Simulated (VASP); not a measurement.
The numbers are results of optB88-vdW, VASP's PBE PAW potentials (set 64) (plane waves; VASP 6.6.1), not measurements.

Input for VASP

**KPOINTS**
```
k-points along high-symmetry lines
8
Line-mode
Reciprocal
  0.000000   0.000000   0.000000 ! GAMMA
 -0.500000   0.500000   0.000000 ! Y

 -0.500000   0.500000   0.000000 ! Y
 -0.337048   0.662952   0.000000 ! C_0

  0.337048   0.337048   0.000000 ! SIGMA_0
  0.000000   0.000000   0.000000 ! GAMMA

  0.000000   0.000000   0.000000 ! GAMMA
  0.000000   0.000000   0.500000 ! Z

  0.000000   0.000000   0.500000 ! Z
  0.337048   0.337048   0.500000 ! A_0

 -0.337048   0.662952   0.500000 ! E_0
 -0.500000   0.500000   0.500000 ! T

 -0.500000   0.500000   0.500000 ! T
 -0.500000   0.500000   0.000000 ! Y

  0.000000   0.000000   0.000000 ! GAMMA
 -0.000000   0.500000   0.000000 ! S

 -0.000000   0.500000   0.000000 ! S
 -0.000000   0.500000   0.500000 ! R

 -0.000000   0.500000   0.500000 ! R
  0.000000   0.000000   0.500000 ! Z

  0.000000   0.000000   0.500000 ! Z
 -0.500000   0.500000   0.500000 ! T
```

### INCAR
```
! general
SYSTEM   = Ga
PREC     = Accurate
ENCUT    = 520   ! plane-wave cut-off (eV)
LREAL    = .FALSE.   ! projection in real space or not
LASPH    = .TRUE.
ICHARG   = 11   ! fixed density

! electronic loop
EDIFF    = 1E-7
NELM     = 100   ! most electronic steps
ALGO     = Normal   ! blocked Davidson
LMAXMIX  = 4

! smearing
ISMEAR   = 0   ! Gaussian
SIGMA    = 0.05

! functional
GGA      = BO
LUSE_VDW = .TRUE.
AGGAC    = 0.0
PARAM1   = 0.1833333333
PARAM2   = 0.22

! output
LWAVE    = .FALSE.
LCHARG   = .FALSE.
LORBIT   = 11   ! lm-projected
```

POSCAR:
```
Ga
1
    2.2678049551    -3.8774524848     0.0000000000
    2.2678049551     3.8774524848     0.0000000000
    0.0000000000     0.0000000000     4.6179124712
Ga
4
Direct
  0.1557311485   0.8442688515   0.9178903233
  0.3442688515   0.6557311485   0.4178903233
  0.6557311485   0.3442688515   0.5821096767
  0.8442688515   0.1557311485   0.0821096767
```

POTCAR, in this order: Ga_d (PBE.64 set). Program: vasp_std. Read from the step before: CHGCAR.

Output

**OUTCAR**
```
 ion  position               nearest neighbor table
   1  0.156  0.844  0.918-   4 2.53   2 2.73   2 2.73   3 2.75   3 2.75   4 2.80   4 2.80
   2  0.344  0.656  0.418-   3 2.53   1 2.73   1 2.73   4 2.75   4 2.75   3 2.80   3 2.80
   3  0.656  0.344  0.582-   2 2.53   4 2.73   4 2.73   1 2.75   1 2.75   2 2.80   2 2.80
   4  0.844  0.156  0.082-   1 2.53   3 2.73   3 2.73   2 2.75   2 2.75   1 2.80   1 2.80
  LATTYP: Found a base centered orthorhombic cell.
 ALAT       =     4.5356099102
 B/A-ratio  =     1.7097821733
 C/A-ratio  =     1.0181458641
 Subroutine PRICEL returns:
 Original cell was already a primitive cell.
 Subroutine GETGRP returns: Found  8 space group operations
The static configuration has the point symmetry C_2h.
 The point group associated with its full space group is D_2h.
The dynamic configuration has the point symmetry C_2h.
 Subroutine INISYM returns: Found  8 space group operations
   k-points           NKPTS =     88   k-points in BZ     NKDIM =     88   number of bands    NBANDS=     31
   number of dos      NEDOS =    301   number of ions     NIONS =      4
   total plane-waves  NPLWV =  46656
   dimension x,y,z NGX =    36 NGY =   36 NGZ =   36
   dimension x,y,z NGXF=    72 NGYF=   72 NGZF=   72
   ions per type =               4
   PREC   = accura    normal or accurate (medium, high low for compatibility)
   ISTART =      0    job   : 0-new  1-cont  2-samecut
   ICHARG =     11    charge: 1-file 2-atom 10-const
   ISPIN  =      1    spin polarized calculation?
   LNONCOLLINEAR =      F non collinear calculations
   LSORBIT =      F    spin-orbit coupling
   INIWAV =      1    electr: 0-lowe 1-rand  2-diag
   ENCUT  =  520.0 eV  38.22 Ry    6.18 a.u.   8.35  8.35  8.59*2*pi/ulx,y,z
   NELM   =    100;   NELMIN=  2; NELMDL= -5     # of ELM steps
   EDIFF  = 0.1E-06   stopping-criterion for ELM
   LREAL  =      F    real-space projection
   NLSPLINE    = F    spline interpolate recip. space projectors
   LMAXMIX     =    4 max onsite mixed and CHGCAR
   VOSKOWN=      0    Vosko Wilk Nusair interpolation
   EDIFFG = 0.1E-05   stopping-criterion for IOM
   NSW    =      0    number of steps for IOM
   NBLOCK =      1;   KBLOCK =      1    inner block; outer block
   IBRION =     -1    ionic relax: 0-MD 1-quasi-New 2-CG
   NFREE  =      0    steps in history (QN), initial steepest desc. (CG)
   ISIF   =      2    stress and relaxation
   ISYM   =      2    0-nonsym 1-usesym 2-fastsym
   TEIN   =    0.0    initial temperature
   TEBEG  =    0.0;   TEEND  =   0.0 temperature during run
   SMASS  =  -3.00    Nose mass-parameter (am)
   PSTRESS=    0.0 pullay stress
   NELECT =      52.0000    total number of electrons
   EFERMI =   0.00;   METHOD = LEGACY
   ISMEAR =     0;   SIGMA  =   0.05  broadening in eV -4-tet -1-fermi 0-gaus
   IALGO  =     38    algorithm
   LDIAG  =      T    sub-space diagonalisation (order eigenvalues)
   IMIX   =      4    mixing-type and parameters
     AMIX     =   0.40;   BMIX     =  1.00
     AMIX_MAG =   1.60;   BMIX_MAG =  1.00
     AMIN     =   0.10
   GGA     = BO    functional components
   VOSKOWN =     0    Vosko Wilk Nusair interpolation
   LHFCALC =     F    Hartree Fock is set to
   LHFONE  =     F    Hartree Fock one center treatment
   AEXX    =    0.0000 exact exchange contribution
   LUSE_VDW   =     T    switch on vdW DFT
   IVDW    =     0    specifies the selected vdW correction
   LEPSILON=     F    determine dielectric tensor
   LRPA    =     F    only Hartree local field effects (RPA)
  energy-cutoff  :      520.00
  volume of cell :       81.21
      direct lattice vectors                 reciprocal lattice vectors
     2.267804955 -3.877452485  0.000000000     0.220477515 -0.128950645  0.000000000
     2.267804955  3.877452485  0.000000000     0.220477515  0.128950645  0.000000000
     0.000000000  0.000000000  4.617912471     0.000000000  0.000000000  0.216548063
 k-point     1 :   0.0000 0.0000 0.0000  plane waves:    2179
 k-point     2 :  -0.0714 0.0714 0.0000  plane waves:    2181
 k-point     3 :  -0.1429 0.1429 0.0000  plane waves:    2183
 k-point     4 :  -0.2143 0.2143 0.0000  plane waves:    2188
...
```

**OSZICAR**
```
       N       E                     dE             d eps       ncg     rms          rms(c)
DAV:   1     0.371375569232E+03    0.37138E+03   -0.26482E+04  5532   0.315E+03
DAV:   2     0.454515849824E+02   -0.32592E+03   -0.32076E+03  5638   0.568E+02
DAV:   3     0.533311453380E+01   -0.40118E+02   -0.39408E+02  6163   0.153E+02
DAV:   4     0.407198963644E+01   -0.12611E+01   -0.12406E+01  6261   0.300E+01
DAV:   5     0.404457855404E+01   -0.27411E-01   -0.27389E-01  6707   0.443E+00
DAV:   6     0.404317347547E+01   -0.14051E-02   -0.14051E-02  7948   0.907E-01
DAV:   7     0.404316014997E+01   -0.13326E-04   -0.13326E-04  6796   0.907E-02
DAV:   8     0.404315966599E+01   -0.48398E-06   -0.48349E-06  7949   0.164E-02
DAV:   9     0.404315966171E+01   -0.42746E-08   -0.43955E-08  4262   0.172E-03
   1 F= 0.40431597E+01 E0= 0.40439060E+01  d E =-.149276E-02
```

### OUTCAR
```
 val. band max:        4.3782668235   @ k =  -0.1429   0.1429   0.5000

 cond. band min:       4.4121796755   @ k =   0.0000   0.0000   0.3571



 k-point     1 :       0.0000    0.0000    0.0000
  band No.  band energies     occupation
      1     -10.6355      2.00000
      2     -10.6243      2.00000
      3     -10.5942      2.00000
      4     -10.5827      2.00000
      5     -10.5722      2.00000
      6     -10.5426      2.00000
      7     -10.4861      2.00000
      8     -10.4456      2.00000
      9     -10.4151      2.00000
     10     -10.4020      2.00000
     11     -10.3953      2.00000
     12     -10.3911      2.00000
     13     -10.3784      2.00000
     14     -10.3510      2.00000
     15     -10.3256      2.00000
     16     -10.2767      2.00000
     17     -10.2310      2.00000
     18     -10.2290      2.00000
     19     -10.1992      2.00000
     20     -10.1288      2.00000
     21      -6.2053      2.00000
     22       0.1796      2.00000
     23       0.8223      2.00000
     24       2.7822      2.00000
     25       3.0692      2.00000
     26       3.9042      2.00000
     27       5.4465      0.00000
     28       5.6097      0.00000
     29       5.7939      0.00000
     30       9.4014      0.00000
     31       9.7583      0.00000

 k-point     2 :      -0.0714    0.0714    0.0000
  band No.  band energies     occupation
      1     -10.6379      2.00000
      2     -10.6223      2.00000
      3     -10.5916      2.00000
      4     -10.5878      2.00000
      5     -10.5709      2.00000
      6     -10.5444      2.00000
      7     -10.4908      2.00000
      8     -10.4485      2.00000
      9     -10.4275      2.00000
     10     -10.4205      2.00000
     11     -10.3757      2.00000
     12     -10.3744      2.00000
     13     -10.3702      2.00000
     14     -10.3529      2.00000
     15     -10.3184      2.00000
     16     -10.2799      2.00000
     17     -10.2320      2.00000
     18     -10.2296      2.00000
...
```

The density is held fixed in this step, so its total energy and stress have no physical meaning.

The crystal is Ga in the alpha structure. It was relaxed first. It is a metal, so the printed "val. band max" and "cond. band min" don't mark a band gap.
